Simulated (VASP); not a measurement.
Data:

```xyz
2
Lattice="0.0000 2.1800 2.1800 2.1800 0.0000 2.1800 2.1800 2.1800 0.0000" Properties=species:S:1:pos:R:3 pbc="T T T"
Si     0.0000     0.0000     0.0000
C      1.0900     1.0900     1.0900
```

Calculation: G0W0 on PBE orbitals, VASP's PBE PAW potentials (set 64) (plane waves; VASP 6.6.1). Settings: PREC = Normal, 500 eV cut-off, 4×4×4 Γ-centred mesh, Gaussian smearing of 0.010 eV, potentials Si_GW C_GW_new.

The mesh is coarse and the basis finite, so the quasiparticle values are not converged.

**Question.** The job: SiC (zinc blende), 2 atoms, G0W0@PBE, GW step alone, starting from stored PBE orbitals (64 bands, 64 frequency points, 150 eV cut-off for the response function), 500 eV, 4×4×4 Γ-centred mesh. Roughly how much core time does it take on a busy server core?

**Answer.** About 50 core-seconds (one run on a shared machine, a rough figure). It had 8 irreducible k-points, 64 bands and up to 544 plane waves, and made a single GW pass without a new self-consistency cycle.

The compound is SiC in the zinc blende structure. The cell was not relaxed at this level. The k-mesh is coarse (spacing up to 0.62 per Å, 2π included), so the numbers may not be converged in it.
